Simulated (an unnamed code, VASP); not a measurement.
## Two plane-wave programs on Hf4WS2 (an interface model)

```xyz
7
Lattice="3.1236 0.0000 0.0000 -1.5618 2.7051 0.0000 0.0000 0.0000 27.4354" Properties=species:S:1:pos:R:3 pbc="T T T"
Hf    0.0000    1.8034    7.0000
Hf    1.5618    0.9017    9.3529
Hf    0.0000    1.8034   11.9251
Hf    1.5618    0.9017   14.3477
S     1.5618    0.9017   16.9459
S     1.5618    0.9017   20.1228
W    -1.5618    2.7051   18.5550
```

Alike in both runs: functional PBEsol; dispersion D3(BJ); k mesh 12 × 12 × 1; occupations methfessel-paxton of order 1, width 0.1 eV; no spin polarisation.

The unnamed code relaxed the structure, and its values are those at the end. VASP's run is a single point on that final structure, the one shown.

|  | VASP | unnamed code |
| --- | --- | --- |
| version | VASP 6.6.1 | unnamed code |
| potentials or method | VASP PAW PBE potentials, release 64 (Hf_pv, S, W_sv) | scalar-relativistic, plane waves, PAW |
| plane-wave cutoff (eV) | 520 | 420 |
| valence electrons in the cell | 66 | 130 |

The unnamed code gave:

* gap on the k mesh at the Fermi level (eV): none
* rms of the force components (eV/Å): 0.001

Task: Which values does VASP return?

Result: gap on the k mesh at the Fermi level (eV): none; rms of the force components (eV/Å): 0.017.

A gap of «none» marks a metal or a gap that the smearing closes. The functional is the same, so the differences come from potentials, cutoffs and numerics. The two sets of potentials don't hold the same shells in valence. The unnamed code warned: «vacuum_density_over_bound».

Caveats: the PAW data sets were made with another functional, which shifts forces and pressure a little (VASP). The runs have no spin-orbit coupling, so splittings on Hf, W are missing.

Run times:

- unnamed code: 45 s of wall time on 2 threads of an Intel Xeon 6975P-C (Granite Rapids), started by `dft run input.yaml --threads 2 --pin off --max-ram 5120MiB --backend cpu --events-out ev --progress --plain --runs-dir out`.

Each run was timed once on a shared host, so it is rough. The unnamed code's time covers its whole relaxation, of 5 steps. The unnamed code was a development build.
